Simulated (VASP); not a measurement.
# Mg2SiO4 in VASP: further runs, part 2 of 2

VASP 6.6.1. Earlier steps stand in the parts before.

**3. Single point, LDA**

INCAR reads:

```
SYSTEM = Mg8Si4H4CO16
ALGO = Fast
DIPOL = 0.5 0.5 0.536
EDIFF = 1E-7
ENCUT = 520
GGA = CA
IDIPOL = 3
ISIF = 2
ISMEAR = 0
LASPH = .TRUE.
LCHARG = .FALSE.
LDIPOL = .TRUE.
LREAL = Auto
LWAVE = .FALSE.
NBANDS = 90
NELM = 60
PREC = Accurate
SIGMA = 0.02
```

KPOINTS reads:

```
k-points
0
G
  4 3 1
  0 0 0
```

POSCAR reads:

```
Mg8Si4H4CO16
1.0
    4.7560000000      0.0000000000      0.0000000000
    0.0000000000      5.9800000000      0.0000000000
    0.0000000000      0.0000000000     26.6476564000
Mg Si O C H
8 4 16 1 4
Direct
    0.0000000000      0.0000000000      0.4042411099
    0.5078013795      0.0077764603      0.5960470267
    0.0000000000      0.5000000000      0.4042411099
    0.5077985717      0.4920880576      0.5960329617
    0.9969905797      0.2499445829      0.5112655920
    0.4897596640      0.7499978145      0.4886472920
    0.0351271224      0.7499258742      0.6671126922
    0.5085000000      0.2500000000      0.3189773942
    0.4265000000      0.2500000000      0.4402464526
    0.9249360698      0.7499378233      0.5572567716
    0.5735000000      0.7500000000      0.3682357673
    0.0847085715      0.2499323615      0.6344998584
    0.7659000000      0.2500000000      0.4393271672
    0.2653804109      0.7499455488      0.5611604393
    0.2341000000      0.7500000000      0.3691550526
    0.7472594675      0.2499413225      0.6289946452
    0.2325338834      0.2499220730      0.5768171131
    0.7216000000      0.7500000000      0.4245036911
    0.7671728936      0.7499403734      0.6140515860
    0.2784000000      0.2500000000      0.3839785288
    0.2775000000      0.0331000000      0.4667142098
    0.7762180750      0.9689110913      0.5314651642
    0.7225000000      0.5331000000      0.3417680100
    0.2228886693      0.4748135189      0.6601434242
    0.7225000000      0.9669000000      0.3417680100
    0.2228566976      0.0250583689      0.6601513710
    0.2775000000      0.4669000000      0.4667142098
    0.7762184092      0.5309572479      0.5314698009
   -0.3082031187      0.7494263992      0.7388345765
   -0.4368676863      0.7495311104      0.7729143999
   -0.0880881483      0.7487971640      0.7518752875
   -0.3602111573      0.9015666842      0.7174875851
   -0.3612684621      0.5978149682      0.7173830902
```

Potentials or basis: VASP PAW LDA potentials, release 64 (Mg, Si, O, C, H).

The run is started by

```sh
> cat potpaw_LDA.64/Mg/POTCAR potpaw_LDA.64/Si/POTCAR potpaw_LDA.64/O/POTCAR potpaw_LDA.64/C/POTCAR potpaw_LDA.64/H/POTCAR > POTCAR
> mpirun -np 1 vasp_std > vasp.out
```

OUTCAR:

```text
SYSTEM = Mg8Si4H4CO16
   EDIFF = 1E-7
   ENCUT = 520
   GGA = CA
   ISIF = 2
   ISMEAR = 0
   LASPH = .TRUE.
   LREAL = Auto
   NELM = 60
   PREC = Accurate

 ion  position               nearest neighbor table
   1  0.000  0.000  0.404-  20 2.07  18 2.07  13 2.09  15 2.09  25 2.13  21 2.13  11 2.70   9 2.70
                             3 2.99   3 2.99   5 3.22  11 3.26   9 3.26   6 3.57   8 3.59   6 3.63
   2  0.508  0.008  0.596-  17 2.02  19 2.03  16 2.04  14 2.14  22 2.16  26 2.18  12 2.68  10 2.72
                             4 2.90   4 3.08   6 3.25  12 3.27   7 3.32  10 3.34   7 3.50   5 3.55
   3  0.000  0.500  0.404-  20 2.07  18 2.07  13 2.09  15 2.09  23 2.13  27 2.13  11 2.70   9 2.70
                             1 2.99   1 2.99   5 3.22  11 3.26   9 3.26   6 3.57   8 3.59   6 3.63
   4  0.508  0.492  0.596-  17 2.02  19 2.03  16 2.04  14 2.14  28 2.15  24 2.18  12 2.68  10 2.72
                             2 2.90   2 3.08   6 3.25  12 3.27   7 3.32  10 3.34   7 3.50   5 3.55
   5  0.997  0.250  0.511-  28 2.05  22 2.05  17 2.08  21 2.21  27 2.21  13 2.21   9 2.78   1 3.22
                             3 3.22  10 3.25  10 3.25   9 3.31  12 3.31   4 3.55   2 3.55   4 3.62
   6  0.490  0.750  0.489-  18 2.03  27 2.06  21 2.06  22 2.21  14 2.21  28 2.21  10 2.76  11 3.23
                            10 3.25   2 3.25   4 3.25   9 3.27   9 3.27   3 3.57   1 3.57   3 3.63
   7  0.035  0.750  0.667-  24 1.88  26 1.88  19 1.90  29 2.51  10 2.97  12 3.12  12 3.12   2 3.32
                             4 3.32   2 3.50   4 3.50
   8  0.508  0.250  0.319-  20 2.05  23 2.07  25 2.07   9 3.25  11 3.28  11 3.28   1 3.59   3 3.59
                             1 3.64   3 3.64
   9  0.426  0.250  0.440-  13 1.61  21 1.64  27 1.64  20 1.66   1 2.70   3 2.70   5 2.78   8 3.25
                             1 3.26   3 3.26   6 3.27   6 3.27   5 3.31
  10  0.925  0.750  0.557-  14 1.62  28 1.64  22 1.64  19 1.69   4 2.72   2 2.72   6 2.76   7 2.97
                             6 3.25   5 3.25   5 3.25   4 3.34   2 3.34
  11  0.574  0.750  0.368-  15 1.61  23 1.64  25 1.64  18 1.66   1 2.70   3 2.70   6 3.23   1 3.26
                             3 3.26   8 3.28   8 3.28
  12  0.085  0.250  0.634-  16 1.61  26 1.65  24 1.65  17 1.69   2 2.68   4 2.68   7 3.12   7 3.12
                             2 3.27   4 3.27   5 3.31
  13  0.766  0.250  0.439-   9 1.61   3 2.09   1 2.09   5 2.21
  14  0.265  0.750  0.561-  10 1.62   4 2.14   2 2.14   6 2.21
  15  0.234  0.750  0.369-  11 1.61   3 2.09   1 2.09
  16  0.747  0.250  0.629-  12 1.61   2 2.04   4 2.04
  17  0.233  0.250  0.577-  12 1.69   4 2.02   2 2.02   5 2.08
  18  0.722  0.750  0.425-  11 1.66   6 2.03   1 2.07   3 2.07
  19  0.767  0.750  0.614-  10 1.69   7 1.90   2 2.03   4 2.03
  20  0.278  0.250  0.384-   9 1.66   8 2.05   1 2.07   3 2.07
  21  0.278  0.033  0.467-   9 1.64   6 2.06   1 2.13   5 2.21
[... 246 lines left out ...]

  energy without entropy =     -233.20655325  energy(sigma->0) =     -233.20655325

 E-fermi :  -1.5813     XC(G=0):  -5.1432

 val. band max:       -1.7037186704   @ k =   0.5000   0.0000   0.0000
 cond. band min:       0.2584270337   @ k =   0.0000   0.0000   0.0000
 fundamental gap:      1.9621457041
 Fermi energy:        -1.5812892173

 k-point     1 :       0.0000    0.0000    0.0000
  band No.  band energies     occupation
      1     -20.2650      2.00000
      2     -20.0941      2.00000
      3     -19.4232      2.00000
      4     -19.4046      2.00000
      5     -18.6263      2.00000
      6     -18.5403      2.00000
[... 570 lines left out ...]
     79       5.9973      0.00000
     80       6.4446      0.00000
 [bands above 80 left out]

------------------------ aborting loop because EDIFF is reached ----------------------------------------

 vacuum level on the upper side and lower side of the slab       (xc-potential included)         0.454        -0.526

  FORCE on cell =-STRESS in cart. coord.  units (eV):
  Direction    XX          YY          ZZ          XY          YZ          ZX
  --------------------------------------------------------------------------------------
  -------------------------------------------------------------------------------------
  Total       -8.5395172     -8.2369612    -13.1410116     -0.0022654      0.0032549      0.3515765
  in kB      -18.0526868    -17.4130784    -27.7803257     -0.0047890      0.0068809      0.7432388
  external PRESSURE =     -21.0820303 kB  Pullay stress =       0.0000000 kB

 VOLUME and BASIS-vectors are now :
 -----------------------------------------------------------------------------
  energy-cutoff  :      520.00
  volume of cell :      757.88
      direct lattice vectors                 reciprocal lattice vectors
     4.756000000  0.000000000  0.000000000     0.210260723  0.000000000  0.000000000
     0.000000000  5.980000000  0.000000000     0.000000000  0.167224080  0.000000000
     0.000000000  0.000000000 26.647656400     0.000000000  0.000000000  0.037526752

 POSITION                                       TOTAL-FORCE (eV/Angst)
 -----------------------------------------------------------------------------------
      0.00000      0.00000     10.77208        -0.003456     -0.513975     -0.246338
      2.41510      0.04650     15.88326         0.002246      0.005368      0.029553
      0.00000      2.99000     10.77208        -0.003372      0.513728     -0.245946
      2.41509      2.94269     15.88288         0.002758     -0.005641      0.030203
      4.74169      1.49467     13.62403        -0.018182      0.000036     -0.007791
      2.32930      4.48499     13.02131         0.010622     -0.000369     -0.026705
[... 25 lines left out ...]
      3.04284      5.39137     19.11936        -0.077323      0.171330     -0.134238
      3.03781      3.57493     19.11658        -0.078474     -0.171449     -0.135354
 -----------------------------------------------------------------------------------
    total drift:                               -0.002787      0.002691     -0.000541

  FREE ENERGIE OF THE ION-ELECTRON SYSTEM (eV)
  ---------------------------------------------------
  free  energy   TOTEN  =      -233.2065532492 eV

  energy  without entropy=     -233.2065532492  energy(sigma->0) =     -233.20655325

 vacuum level on the upper side and lower side of the slab         3.255         2.244
```

stdout:

```text
POSCAR found type information on POSCAR MgSiO C H
 POSCAR found :  5 types and      33 ions
 scaLAPACK will be used
 LDA part: xc-table for (Slater(with rela. corr.)+CA(PZ))
 , standard interpolation
 POSCAR, INCAR and KPOINTS ok, starting setup
 FFT: planning ... GRIDC
 FFT: planning ... GRID_SOFT
 FFT: planning ... GRID
 WAVECAR not read
 entering main loop
```

Wall time 18 min (1 thread of Intel Xeon 6975P-C (Granite Rapids), shared host); peak memory 0.75 GiB.

What came out:

```
Free energy            : -233.2066 eV
Largest force          : 3.850 eV/Å
Band gap on the k mesh : 1.96 eV, indirect (least direct gap 2.06 eV)
```

Forces in eV/Å, atoms in the order of the input:
```
Mg  -0.003 -0.514 -0.246
Mg   0.002  0.005  0.030
Mg  -0.003  0.514 -0.246
Mg   0.003 -0.006  0.030
Mg  -0.018  0.000 -0.008
Mg   0.011  0.000 -0.027
Mg   0.013  0.000 -0.143
Mg   1.257  0.000  3.639
Si   0.400  0.001  0.339
Si  -0.055  0.000  0.041
Si  -0.325  0.000 -0.646
Si   0.084 -0.001 -0.017
O    0.315 -0.001 -0.117
O   -0.054  0.000  0.037
O    0.361  0.000  0.629
O    0.112  0.000 -0.208
O   -0.010  0.000  0.294
O    0.331  0.000  0.055
O    0.089  0.000 -0.271
O   -0.307  0.000 -1.081
O   -0.147 -0.005 -0.001
O    0.066 -0.190  0.162
O   -0.866 -1.915 -0.723
O   -0.178 -0.066 -0.348
O   -0.866  1.915 -0.723
O   -0.178  0.067 -0.348
O   -0.147  0.005 -0.001
O    0.066  0.190  0.161
C    0.132  0.002 -0.141
H   -0.059  0.000  0.097
H    0.130 -0.001  0.051
H   -0.077  0.171 -0.134
H   -0.078 -0.171 -0.135
```

Expect the measured gap to be larger: semilocal functionals such as LDA lack the derivative discontinuity.
